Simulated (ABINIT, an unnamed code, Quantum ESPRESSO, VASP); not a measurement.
Code comparison for LaS (Fm-3m, 2 atoms in the cell)

Self-consistent single point.

```
LaS
1.0
    0.00000     2.94160     2.94160
    2.94160     0.00000     2.94160
    2.94160     2.94160     0.00000
La S
1 1
Cartesian
  0.00000   0.00000   0.00000
  2.94160   2.94160   2.94160
```

All programs got the same cell, k-point mesh and kind of occupations (in the unnamed code's words: kpoints.mp_grid.grid = 7 7 7; scf.occupations.method = fermi_dirac; scf.occupations.width = 0.0073 Ry); potentials, basis and cutoffs are each program's usual ones.

```json
[
 {"code": "VASP", "model": "PBEsol, VASP's PBE PAW potentials (set 64)", "pressure (GPa)": "-3.43", "cutoff": "300 eV"},
 {"code": "unnamed code", "model": "PBEsol, PAW files made with PBE", "pressure (GPa)": "-3.13", "cutoff": "default"},
 {"code": "Quantum ESPRESSO", "model": "PBEsol, GBRV 1.5 ultrasoft (PBESOL) pseudopotentials", "pressure (GPa)": "-3.14", "cutoff": "40 Ry"},
 {"code": "ABINIT", "model": "PBEsol, norm-conserving pseudopotentials (PseudoDojo nc-sr-04 PBEsol standard)", "pressure (GPa)": "-3.23", "cutoff": "1497 eV"}
]
```

The starting cell comes from a database of computed structures (which also holds hypothetical and non-ambient phases and stackings), without a prior relaxation at this level. On the unnamed code's run: In the base run, with a pressure of about -3 GPa the cell is away from its equilibrium volume at this level.

Problem. Why do the programs differ, and what cannot be compared?

Solution. Differences of this kind can come from the potentials, where these differ, and from what each basis and cutoff leave unconverged. The zero of total energies and Fermi levels follows the potentials and each program's conventions, so they are not compared here. The unnamed code's pressure is given at a fixed set of plane waves, as the other plane-wave codes print theirs. The unnamed code's smearing width was typed in Ry to four decimals, so it matches the others to a few per cent.

VASP's run is marked for a possible Pulay error in its stress at this cutoff; no cutoff test was made.

Left out of this page: CP2K, Elk, FLEUR and SIESTA (not drawn, or without a comparable value).

The unnamed code is a first-principles code.

Keys are those of the unnamed code.
